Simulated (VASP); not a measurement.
Level of theory: LDA (Ceperley-Alder, Perdew-Zunger) with spin-orbit coupling, VASP's LDA PAW potentials (set 64) (plane waves; VASP).

The input files of a VASP run:

**KPOINTS**
```
K-points
0
Gamma
 8 8 8
0 0 0
```

### INCAR
```
SYSTEM = ScBi
GGA_COMPAT = .FALSE.
ISIF = 2
MAGMOM = 0.0 0.0 0.0 0.0 0.0 0.0
PREC = Accurate
EDIFF = 1E-6   # SCF stop (eV)
LSORBIT = .TRUE.
NELM = 100   # most electronic steps
ISMEAR = 0   # Gaussian
LCHARG = .FALSE.
SIGMA = 0.2   # width (eV)
LWAVE = .FALSE.
LMAXMIX = 4   # l cut-off of mixed one-centre charges
LNONCOLLINEAR = .TRUE.
LASPH = .TRUE.   # aspherical one-centre terms
LORBIT = 11
ENCUT = 300
ALGO = Normal   # blocked Davidson
LREAL = .FALSE.   # projection in real space or not
```

### POSCAR
```
ScBi
1
    0.0000000000     3.0777590000     3.0777590000
    3.0777590000     0.0000000000     3.0777590000
    3.0777590000     3.0777590000     0.0000000000
Sc Bi
1 1
Direct
  0.5000000000   0.5000000000   0.5000000000
  0.0000000000   0.0000000000   0.0000000000
```

POTCAR, in this order: Sc_sv Bi_d (LDA.64 set). Program: vasp_ncl.

At this cut-off the stress carries a Pulay error, which pulls relaxed volumes low.

What does the run give for the energy per atom (σ→0), pressure, band gap (on the k-mesh)?

```json
{
 "energy per atom (σ→0)": "-6.714 eV/atom",
 "band gap (on the k-mesh)": "none (metal, semimetal or under 0.01 eV)",
 "pressure": "-7.65 GPa"
}
```

OSZICAR:
```
...
DAV:   9    -0.134331855775E+02    0.59179E-03   -0.35487E-03  3458   0.691E-01    0.169E-01
DAV:  10    -0.134331879826E+02   -0.24050E-05   -0.69486E-04  3108   0.321E-01    0.555E-02
DAV:  11    -0.134331834444E+02    0.45381E-05   -0.48345E-04  3132   0.223E-01    0.304E-02
DAV:  12    -0.134331735503E+02    0.98941E-05   -0.23014E-04  2704   0.157E-01    0.156E-02
DAV:  13    -0.134331679601E+02    0.55902E-05   -0.11664E-05  2540   0.368E-02    0.778E-03
DAV:  14    -0.134331666790E+02    0.12811E-05   -0.20350E-05  2624   0.359E-02    0.290E-03
DAV:  15    -0.134331663676E+02    0.31142E-06   -0.88707E-07  1792   0.105E-02
   1 F= -.13433166E+02 E0= -.13428614E+02  d E =-.910418E-02  mag=     0.0000     0.0000    -0.0000
```

The structure comes from a computed database's ScBi entry (Fm-3m); how it stands against other phases isn't given here. The entry's cell was rescaled and not relaxed at this level, so the negative pressure is that of a stretched cell. The run is one of a series of settings (GGA_COMPAT = .FALSE., LNONCOLLINEAR = .TRUE., LSORBIT = .TRUE., MAGMOM = 0.0 0.0 0.0 0.0 0.0 0.0, program vasp_ncl against the base run), some of them coarse on purpose.
